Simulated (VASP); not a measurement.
Input:

```yaml
crystal:
  lattice:
    - [4.04075, 0.00000, 0.00000]
    - [-2.02038, 3.49940, 0.00000]
    - [0.00000, 0.00000, 17.41580]
  atoms:
    - { symbol: In, position: [0.33333, 0.66667, 0.33037] }
    - { symbol: In, position: [0.66667, 0.33333, 0.66963] }
    - { symbol: In, position: [0.66667, 0.33333, 0.83037] }
    - { symbol: In, position: [0.33333, 0.66667, 0.16963] }
    - { symbol: Se, position: [0.33333, 0.66667, 0.59717] }
    - { symbol: Se, position: [0.66667, 0.33333, 0.40283] }
    - { symbol: Se, position: [0.66667, 0.33333, 0.09717] }
    - { symbol: Se, position: [0.33333, 0.66667, 0.90283] }
```

These are r2SCAN meta-GGA, VASP's PBE PAW potentials (set 64) (plane waves; VASP) values and carry that method's errors. Settings: 400 eV cut-off, 7×7×2 Γ-centred mesh, tetrahedra with Blöchl corrections, potentials In_d Se.

Q: The job: InSe (space group P6_3/mmc), 8 atoms, r2SCAN, static run, 400 eV, 7×7×2 Γ-centred mesh, with bands along the high-symmetry lines (6 points per segment) in the same run. Roughly how much core time does it take on a busy server core?

A: About 30 core-minutes (one run on a shared machine, a rough figure). It had 16 irreducible k-points, 45 bands, up to 4545 plane waves and 69 electronic steps.

The structure comes from a computed database's InSe entry (P6_3/mmc). It was relaxed first.
